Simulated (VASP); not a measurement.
# IrOs (Pm-3m) in VASP: single point with r2SCAN

Aim: the single point of IrOs with r2SCAN.

Everything below comes from runs of VASP 6.6.1. Logs are shortened: lines on timing, memory, paths and dates and some standing lists are left out, and cuts for length are marked.

## Step 1: The cell of the first run

Symmetry: Pm-3m, No. 221, cubic system. The conventional cell has a = 3.080 Å, b = 3.080 Å, c = 3.080 Å, α = 90.00°, β = 90.00°, γ = 90.00°. Os (site symmetry m-3m) has 8 Ir at 2.67 Å and 6 Os at 3.08 Å within 3.5 Å. Ir (site symmetry m-3m) has 8 Os at 2.67 Å and 6 Ir at 3.08 Å within 3.5 Å.

## Step 2: Single point, r2SCAN

POSCAR

```
IrOs
1.0
    3.0798015690      0.0000000000      0.0000000000
    0.0000000000      3.0798015690      0.0000000000
    0.0000000000      0.0000000000      3.0798015690
Os Ir
1 1
Direct
    0.5000000000      0.5000000000      0.5000000000
    0.0000000000      0.0000000000      0.0000000000
```

INCAR.step1

```
PREC     = Accurate       # precision mode
ENCUT    = 620            # plane-wave cutoff, eV
ISMEAR   = 0              # smearing method
SIGMA    = 0.1            # smearing width, eV
LREAL    = F              # projectors in reciprocal space
LASPH    = T              # aspherical terms in the spheres
NELM     = 120            # most SCF steps
NBANDS   = 24             # bands
GGA      = PE             # functional
ALGO     = Normal         # electronic algorithm
EDIFF    = 1E-5           # SCF threshold, eV
LWAVE    = T              # write WAVECAR
LCHARG   = F              # write CHGCAR
GGA_COMPAT= F
```

INCAR.step2

```
PREC     = Accurate       # precision mode
ENCUT    = 620            # plane-wave cutoff, eV
EDIFF    = 1E-6           # SCF threshold, eV
ISMEAR   = 0              # smearing method
SIGMA    = 0.1            # smearing width, eV
LREAL    = F              # projectors in reciprocal space
LASPH    = T              # aspherical terms in the spheres
NELM     = 120            # most SCF steps
ALGO     = Normal         # electronic algorithm
ISIF     = 2              # what is computed and relaxed
LWAVE    = F              # write WAVECAR
LCHARG   = F              # write CHGCAR
METAGGA  = R2SCAN         # meta-GGA
LMIXTAU  = T            
NBANDS   = 24             # bands
ISTART   = 1            
GGA_COMPAT= F
```

KPOINTS

```
regular mesh
0
Gamma
  18 18 18
```

Potentials or basis: VASP PAW PBE potentials, release 64 (Os_sv_GW, Ir_sv_GW).

Started as:

```bash
$ cat potpaw_PBE.64/Os_sv_GW/POTCAR potpaw_PBE.64/Ir_sv_GW/POTCAR > POTCAR
$ cp INCAR.step1 INCAR
$ mpirun -np 1 vasp_std > vasp.out
$ cp INCAR.step2 INCAR
$ mpirun -np 1 vasp_std > vasp.out
```

OUTCAR:

```text
PREC = Accurate
   ENCUT = 620
   EDIFF = 1E-6
   ISMEAR = 0
   LREAL = F
   LASPH = T
   NELM = 120
   ISIF = 2
   METAGGA = R2SCAN
   ISTART = 1

 ion  position               nearest neighbor table
   1  0.500  0.500  0.500-   2 2.67   2 2.67   2 2.67   2 2.67   2 2.67   2 2.67   2 2.67   2 2.67

   2  0.000  0.000  0.000-   1 2.67   1 2.67   1 2.67   1 2.67   1 2.67   1 2.67   1 2.67   1 2.67

  LATTYP: Found a simple cubic cell.
 ALAT       =     3.0798015690

  Lattice vectors:

 A1 = (   3.0798015690,   0.0000000000,   0.0000000000)
 A2 = (   0.0000000000,   3.0798015690,   0.0000000000)
 A3 = (   0.0000000000,   0.0000000000,   3.0798015690)

Analysis of symmetry for initial positions (statically):
=====================================================================
 Subroutine PRICEL returns:
 Original cell was already a primitive cell.

 Routine SETGRP: Setting up the symmetry group for a
 simple cubic supercell.

 Subroutine GETGRP returns: Found 48 space group operations
 (whereof 48 operations were pure point group operations)
 out of a pool of 48 trial point group operations.

The static configuration has the point symmetry O_h .

Analysis of symmetry for dynamics (positions and initial velocities):
=====================================================================
 Subroutine PRICEL returns:
 Original cell was already a primitive cell.

 Routine SETGRP: Setting up the symmetry group for a
 simple cubic supercell.

 Subroutine GETGRP returns: Found 48 space group operations
 (whereof 48 operations were pure point group operations)
 out of a pool of 48 trial point group operations.

The dynamic configuration has the point symmetry O_h .

 Subroutine INISYM returns: Found 48 space group operations
 (whereof 48 operations are pure point group operations),
 and found     1 'primitive' translations

----------------------------------------------------------------------------------------

                                     Primitive cell

  volume of cell :      29.2125

  direct lattice vectors                    reciprocal lattice vectors
     3.079801569  0.000000000  0.000000000     0.324696243  0.000000000  0.000000000
     0.000000000  3.079801569  0.000000000     0.000000000  0.324696243  0.000000000
     0.000000000  0.000000000  3.079801569     0.000000000  0.000000000  0.324696243
[... 74 lines left out ...]
 SYSTEM =  unknown system
   PREC   = accura    normal or accurate (medium, high low for compatibility)
   ISTART =      1    job   : 0-new  1-cont  2-samecut
   ICHARG =      0    charge: 1-file 2-atom 10-const
   ISPIN  =      1    spin polarized calculation?
   LNONCOLLINEAR =      F non collinear calculations
   LSORBIT =      F    spin-orbit coupling
   LASPH  =      T    aspherical Exc in radial PAW
   ENCUT  =  620.0 eV  45.57 Ry    6.75 a.u.   6.25  6.25  6.25*2*pi/ulx,y,z
   NELM   =    120;   NELMIN=  2; NELMDL=  0     # of ELM steps
   EDIFF  = 0.1E-05   stopping-criterion for ELM
   LREAL  =      F    real-space projection
   EDIFFG = 0.1E-04   stopping-criterion for IOM
   NSW    =      0    number of steps for IOM
   IBRION =     -1    ionic relax: 0-MD 1-quasi-New 2-CG
   NFREE  =      0    steps in history (QN), initial steepest desc. (CG)
   ISIF   =      2    stress and relaxation
   ISYM   =      2    0-nonsym 1-usesym 2-fastsym
   POTIM  = 0.5000    time-step for ionic-motion
   TEBEG  =    0.0;   TEEND  =   0.0 temperature during run
   PSTRESS=    0.0 pullay stress
   NELECT =      33.0000    total number of electrons
   NUPDOWN=      -1.0000    fix difference up-down
   EMIN   =  10.00;   EMAX   =-10.00  energy-range for DOS
   EFERMI =   0.00;   METHOD = LEGACY
   ISMEAR =     0;   SIGMA  =   0.10  broadening in eV -4-tet -1-fermi 0-gaus
   EFERMI_NEDOS =   21; number of points for ismear=-14 and -15
   IALGO  =     38    algorithm
   IMIX   =      4    mixing-type and parameters
     AMIX     =   0.40;   BMIX     =  1.00
     AMIX_MAG =   1.60;   BMIX_MAG =  1.00
  volume/ion in A,a.u.               =      14.61        98.57
  Fermi-wavevector in a.u.,A,eV,Ry     =   1.704996  3.221976 39.552299  2.907012
  Thomas-Fermi vector in A             =   2.784297
   LORBIT       =      0    0 simple, 1 ext, 2 COOP (PROOUT), +10 PAW based schemes
   METAGGA = R2SCAN    functional components
   LHFCALC =     F    Hartree Fock is set to
   AEXX    =    0.0000 exact exchange contribution
   IVDW    =     0    specifies the selected vdW correction
   LEPSILON=     F    determine dielectric tensor
   LRPA    =     F    only Hartree local field effects (RPA)
 non-spin polarized calculation
 Gauss-broadening in eV      SIGMA  =   0.10
  energy-cutoff  :      620.00
  volume of cell :       29.21
 maximum number of plane-waves:      1064
 NGX is ok and might be reduce to    28
   NGX = 13   NGY = 13   NGZ = 13

 number of electron      33.0000000 magnetization

 Free energy of the ion-electron system (eV)
  ---------------------------------------------------
  ext. energy  EPLUGINS =         0.00000000
  ---------------------------------------------------
  free energy    TOTEN  =      -105.28886963 eV

  energy without entropy =     -105.26617666  energy(sigma->0) =     -105.27752314

 E-fermi :  12.4244     XC(G=0): -15.6809

 val. band max:       12.4231439672   @ k =   0.2222   0.1111   0.0556
 cond. band min:      12.4261492320   @ k =   0.3333   0.2778   0.2222
 fundamental gap:      0.0030052648
 Fermi energy:        12.4243826085

 k-point     1 :       0.0000    0.0000    0.0000
  band No.  band energies     occupation
      1     -82.1627      2.00000
      2     -76.1441      2.00000
      3     -38.3886      2.00000
      4     -38.3886      2.00000
      5     -38.3886      2.00000
      6     -34.8047      2.00000
[... 637 lines left out ...]
     23      29.1025      0.00000
     24      29.9696      0.00000

 [... further k-points ...]
[... 5 lines left out ...]
  --------------------------------------------------------------------------------------
  -------------------------------------------------------------------------------------
  Total       -0.1427916     -0.1427916     -0.1427916     -0.0000000     -0.0000000      0.0000000
  in kB       -7.8315011     -7.8315011     -7.8315011     -0.0000000     -0.0000000      0.0000000
  external PRESSURE =      -7.8315011 kB  Pullay stress =       0.0000000 kB

 VOLUME and BASIS-vectors are now :
 -----------------------------------------------------------------------------
  energy-cutoff  :      620.00
  volume of cell :       29.21
      direct lattice vectors                 reciprocal lattice vectors
     3.079801569  0.000000000  0.000000000     0.324696243  0.000000000  0.000000000
     0.000000000  3.079801569  0.000000000     0.000000000  0.324696243  0.000000000
     0.000000000  0.000000000  3.079801569     0.000000000  0.000000000  0.324696243

 POSITION                                       TOTAL-FORCE (eV/Angst)
 -----------------------------------------------------------------------------------
      1.53990      1.53990      1.53990         0.000000      0.000000      0.000000
      0.00000      0.00000      0.00000         0.000000      0.000000      0.000000
 -----------------------------------------------------------------------------------
    total drift:                                0.000000      0.000000      0.000000

  FREE ENERGIE OF THE ION-ELECTRON SYSTEM (eV)
  ---------------------------------------------------
  free  energy   TOTEN  =      -105.2888696309 eV

  energy  without entropy=     -105.2661766582  energy(sigma->0) =     -105.27752314
```

OUTCAR.step1:

```text
PREC = Accurate
   ENCUT = 620
   ISMEAR = 0
   LREAL = F
   LASPH = T
[... 870 lines left out ...]
 -----------------------------------------------------------------------------------
      1.53990      1.53990      1.53990         0.000000      0.000000      0.000000
      0.00000      0.00000      0.00000         0.000000      0.000000      0.000000
 -----------------------------------------------------------------------------------
    total drift:                                0.000000      0.000000      0.000000

  FREE ENERGIE OF THE ION-ELECTRON SYSTEM (eV)
  ---------------------------------------------------
  free  energy   TOTEN  =       -20.1818397737 eV

  energy  without entropy=      -20.1575510928  energy(sigma->0) =      -20.16969543
```

OSZICAR.step1:

```text
N       E                     dE             d eps       ncg     rms          rms(c)
DAV:   1     0.341838873722E+03    0.34184E+03   -0.24539E+04 10640   0.165E+03
DAV:   2    -0.129242256013E+02   -0.35476E+03   -0.34195E+03 13000   0.509E+02
DAV:   3    -0.221920735973E+02   -0.92678E+01   -0.91687E+01 12480   0.783E+01
DAV:   4    -0.222253583112E+02   -0.33285E-01   -0.33234E-01 12048   0.525E+00
DAV:   5    -0.222255341616E+02   -0.17585E-03   -0.17582E-03 12592   0.310E-01    0.986E+01
DAV:   6    -0.203916207016E+02    0.18339E+01   -0.30195E+00 11384   0.132E+01    0.514E+01
DAV:   7    -0.202902204053E+02    0.10140E+00   -0.11975E+00 12592   0.780E+00    0.104E+01
DAV:   8    -0.202980853634E+02   -0.78650E-02   -0.42164E-01 12336   0.572E+00    0.714E+00
DAV:   9    -0.201848398671E+02    0.11325E+00   -0.13207E-01 12152   0.347E+00    0.135E+00
DAV:  10    -0.201820004983E+02    0.28394E-02   -0.14248E-02 12528   0.831E-01    0.577E-01
DAV:  11    -0.201818749060E+02    0.12559E-03   -0.48375E-04 11912   0.198E-01    0.149E-01
DAV:  12    -0.201818486635E+02    0.26243E-04   -0.43549E-05 12704   0.656E-02    0.706E-02
DAV:  13    -0.201818397737E+02    0.88898E-05   -0.12675E-05  6320   0.325E-02
   1 F= -.20181840E+02 E0= -.20169695E+02  d E =-.242887E-01
```

Run time: 11 min. Hardware: 1 thread of AMD EPYC 7R13 (Zen 3), shared host; peak memory 0.32 GiB.

What came out:

| Property | Result |
| --- | --- |
| Free energy | -105.2889 eV |
| Pressure | -0.8 GPa |
| Band gap on the k mesh | zero (an odd number of electrons rules out a gap without spin polarisation) |

Levels at points of the mesh, in eV from the Fermi level:
| k point | band 13 | band 14 | band 15 | band 16 | band 17 | band 18 | band 19 | band 20 |
| --- | --- | --- | --- | --- | --- | --- | --- | --- |
| (0.00, 0.00, 0.00) | -3.58 | -3.58 | -0.27 | -0.27 | 2.08 | 2.08 | 2.08 | 8.16 |
| (0.50, 0.00, 0.00) | -3.01 | -3.01 | -2.39 | -2.39 | -1.60 | -0.71 | 0.55 | 1.56 |
| (0.50, 0.50, 0.00) | -0.70 | -0.23 | -0.19 | -0.14 | -0.14 | 0.86 | 2.84 | 2.84 |
| (0.50, 0.50, 0.50) | -4.67 | -4.67 | -0.13 | -0.13 | 0.98 | 0.98 | 5.53 | 6.49 |

Caveat: the PAW data sets were made with another functional, which shifts forces and pressure a little; spin-orbit coupling is left out, which moves the levels of the heavy elements.
